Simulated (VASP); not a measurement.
All values below come from LDA (Ceperley-Alder, Perdew-Zunger), VASP's LDA PAW potentials (set 64) (plane waves; VASP 6.6.1).

Input for VASP

INCAR:
```
# general
SYSTEM  = Ni3Si
PREC    = Accurate
ENCUT   = 300
LREAL   = Auto
LASPH   = .TRUE.

# electronic loop
EDIFF   = 1E-6
NELM    = 100
ALGO    = Normal
LMAXMIX = 4

# smearing
ISMEAR  = 0
SIGMA   = 0.1

# ions
ISIF    = 2

# output
LWAVE   = .FALSE.
LCHARG  = .FALSE.
```

**KPOINTS_OPT**
```
k-points along high-symmetry lines
20
Line-mode
Reciprocal
  0.000000   0.000000   0.000000 ! GAMMA
  0.500000   0.500000   0.000000 ! M

  0.500000   0.500000   0.000000 ! M
  0.333333   0.666667   0.000000 ! K

  0.333333   0.666667   0.000000 ! K
  0.000000   0.000000   0.000000 ! GAMMA
```

**POSCAR**
```
Ni3Si
1
    4.9763540000     0.0000000000     0.0000000000
    2.4881770000     4.3096490000     0.0000000000
    0.0000000000     0.0000000000    17.9991000000
Si Ni
5 15
Direct
  0.7307690000   0.7307690000   0.2777920000
  0.3974360000   0.3974360000   0.3888970000
  0.0641030000   0.0641030000   0.4999970000
  0.7307690000   0.7307690000   0.6111030000
  0.3974360000   0.3974360000   0.7222080000
  0.2307690000   0.2307690000   0.2777920000
  0.7307690000   0.2307690000   0.2777920000
  0.2307690000   0.7307690000   0.2777920000
  0.8974360000   0.8974360000   0.3888970000
  0.3974360000   0.8974360000   0.3888970000
  0.8974360000   0.3974360000   0.3888970000
  0.5641030000   0.5641030000   0.4999970000
  0.0641030000   0.5641030000   0.4999970000
  0.5641030000   0.0641030000   0.4999970000
  0.2307690000   0.2307690000   0.6111030000
  0.7307690000   0.2307690000   0.6111030000
  0.2307690000   0.7307690000   0.6111030000
  0.8974360000   0.8974360000   0.7222080000
  0.3974360000   0.8974360000   0.7222080000
  0.8974360000   0.3974360000   0.7222080000
```

### KPOINTS
```
Automatic mesh
0
Gamma
3 3 1
0 0 0
```

POTCAR, in this order: Si Ni (LDA.64 set). Program: vasp_std.

The resulting files:

**OSZICAR**
```
       N       E                     dE             d eps       ncg     rms          rms(c)
DAV:   1     0.107101001685E+04    0.10710E+04   -0.54453E+04   620   0.130E+03
DAV:   2    -0.380600754101E+02   -0.11091E+04   -0.10680E+04   612   0.347E+02
DAV:   3    -0.146271643715E+03   -0.10821E+03   -0.10112E+03   644   0.142E+02
DAV:   4    -0.150827773686E+03   -0.45561E+01   -0.44669E+01   696   0.280E+01
DAV:   5    -0.150989904703E+03   -0.16213E+00   -0.16195E+00   722   0.480E+00    0.424E+01
DAV:   6    -0.155643526051E+03   -0.46536E+01   -0.31065E+02   694   0.131E+02    0.457E+01
DAV:   7    -0.134064924282E+03    0.21579E+02   -0.92779E+01   706   0.114E+02    0.223E+01
DAV:   8    -0.145033121403E+03   -0.10968E+02   -0.54529E+01   832   0.115E+02    0.363E+01
DAV:   9    -0.135238886959E+03    0.97942E+01   -0.35172E+01   904   0.806E+01    0.187E+01
DAV:  10    -0.133033792410E+03    0.22051E+01   -0.11320E+01  1004   0.461E+01    0.970E+00
DAV:  11    -0.132444090642E+03    0.58970E+00   -0.30184E+00   736   0.201E+01    0.243E+00
DAV:  12    -0.132482806713E+03   -0.38716E-01   -0.76077E-01   668   0.704E+00    0.212E+00
DAV:  13    -0.132484285266E+03   -0.14786E-02   -0.76961E-02   650   0.195E+00    0.198E+00
DAV:  14    -0.132470479168E+03    0.13806E-01   -0.72435E-02   768   0.320E+00    0.872E-01
DAV:  15    -0.132465367553E+03    0.51116E-02   -0.26085E-02   744   0.192E+00    0.529E-01
DAV:  16    -0.132463639824E+03    0.17277E-02   -0.61731E-03   674   0.772E-01    0.335E-01
DAV:  17    -0.132463556986E+03    0.82838E-04   -0.25173E-03   700   0.299E-01    0.170E-01
DAV:  18    -0.132464111458E+03   -0.55447E-03   -0.65144E-04   700   0.208E-01    0.877E-02
DAV:  19    -0.132465153016E+03   -0.10416E-02   -0.18225E-03   780   0.322E-01    0.196E-01
DAV:  20    -0.132465413811E+03   -0.26080E-03   -0.37470E-04   690   0.180E-01    0.122E-01
DAV:  21    -0.132466012998E+03   -0.59919E-03   -0.86108E-04   646   0.158E-01    0.525E-02
DAV:  22    -0.132466022619E+03   -0.96206E-05   -0.69805E-05   666   0.424E-02    0.368E-02
DAV:  23    -0.132466029511E+03   -0.68924E-05   -0.17553E-05   708   0.346E-02    0.289E-02
DAV:  24    -0.132466123369E+03   -0.93858E-04   -0.31599E-05   678   0.545E-02    0.180E-02
DAV:  25    -0.132466148554E+03   -0.25185E-04   -0.76948E-06   612   0.167E-02    0.143E-02
DAV:  26    -0.132466149670E+03   -0.11163E-05   -0.15607E-06   394   0.742E-03    0.926E-03
DAV:  27    -0.132466151931E+03   -0.22610E-05   -0.11158E-06   398   0.859E-03    0.313E-03
DAV:  28    -0.132466153220E+03   -0.12886E-05   -0.66499E-07   372   0.334E-03    0.149E-03
DAV:  29    -0.132466153409E+03   -0.18956E-06   -0.10755E-07   336   0.190E-03
   1 F= -.13246615E+03 E0= -.13240284E+03  d E =-.126631E+00
       N       E                     dE             ncg
       N       E                     dE             ncg
       N       E                     dE             ncg
       N       E                     dE             ncg
       N       E                     dE             ncg
       N       E                     dE             ncg
       N       E                     dE             ncg
       N       E                     dE             ncg
       N       E                     dE             ncg
       N       E                     dE             ncg
       N       E                     dE             ncg
       N       E                     dE             ncg
       N       E                     dE             ncg
       N       E                     dE             ncg
       N       E                     dE             ncg
       N       E                     dE             ncg
       N       E                     dE             ncg
       N       E                     dE             ncg
       N       E                     dE             ncg
       N       E                     dE             ncg
```

### OUTCAR
```
------------------------ aborting loop because EDIFF is reached ----------------------------------------
  FORCE on cell =-STRESS in cart. coord.  units (eV):
  Direction    XX          YY          ZZ          XY          YZ          ZX
  --------------------------------------------------------------------------------------
  Total      -28.3916780    -28.3916782    -14.2728191      0.0000000      0.0000000      0.0000000
  in kB     -117.8413436   -117.8413446    -59.2401824      0.0000000      0.0000000      0.0000000
  external PRESSURE =     -98.3076235 kB  Pullay stress =       0.0000000 kB
  volume of cell :      386.01
      direct lattice vectors                 reciprocal lattice vectors
     4.976354000  0.000000000  0.000000000     0.200950334 -0.116018729  0.000000000
     2.488177000  4.309649000  0.000000000     0.000000000  0.232037458  0.000000000
     0.000000000  0.000000000 17.999100000     0.000000000  0.000000000  0.055558333
 POSITION                                       TOTAL-FORCE (eV/Angst)
 -----------------------------------------------------------------------------------
      5.45485      3.14936      5.00001        -0.000000      0.000000      0.484759
      2.96667      1.71281      6.99980        -0.000000      0.000000     -0.150553
      0.47850      0.27626      8.99950        -0.000000      0.000000      0.000000
      5.45485      3.14936     10.99930        -0.000000      0.000000      0.150553
      2.96667      1.71281     12.99909        -0.000000      0.000000     -0.484759
      1.72258      0.99453      5.00001         0.204970      0.118340      0.493686
      4.21076      0.99453      5.00001        -0.204970      0.118340      0.493686
      2.96667      3.14936      5.00001        -0.000000     -0.236679      0.493686
      6.69894      3.86763      6.99980         0.027739      0.016015     -0.106942
      4.21076      3.86763      6.99980        -0.027739      0.016015     -0.106942
      5.45485      1.71281      6.99980        -0.000000     -0.032031     -0.106942
      4.21076      2.43109      8.99950        -0.000000      0.000000      0.000000
      1.72259      2.43109      8.99950        -0.000000      0.000000      0.000000
      2.96668      0.27626      8.99950        -0.000000      0.000000      0.000000
      1.72258      0.99453     10.99930        -0.027739     -0.016015      0.106942
      4.21076      0.99453     10.99930         0.027739     -0.016015      0.106942
      2.96667      3.14936     10.99930        -0.000000      0.032031      0.106942
      6.69894      3.86763     12.99909        -0.204970     -0.118340     -0.493686
      4.21076      3.86763     12.99909         0.204970     -0.118340     -0.493686
      5.45485      1.71281     12.99909        -0.000000      0.236679     -0.493686
 -----------------------------------------------------------------------------------
    total drift:                               -0.000098     -0.000057     -0.116540
  FREE ENERGIE OF THE ION-ELECTRON SYSTEM (eV)
  ---------------------------------------------------
  free  energy   TOTEN  =      -132.4661534092 eV

  energy  without entropy=     -132.3395228059  energy(sigma->0) =     -132.40283811
```
(Selected blocks of OUTCAR.)

At this cut-off the stress carries a Pulay error, which pulls relaxed volumes low. The cell holds a wide vacuum, so values per volume refer to the whole cell.

The cell is a sheet with vacuum, built from a database entry that may be metastable or hypothetical. The run is not spin-polarised, so no magnetic state was tried.
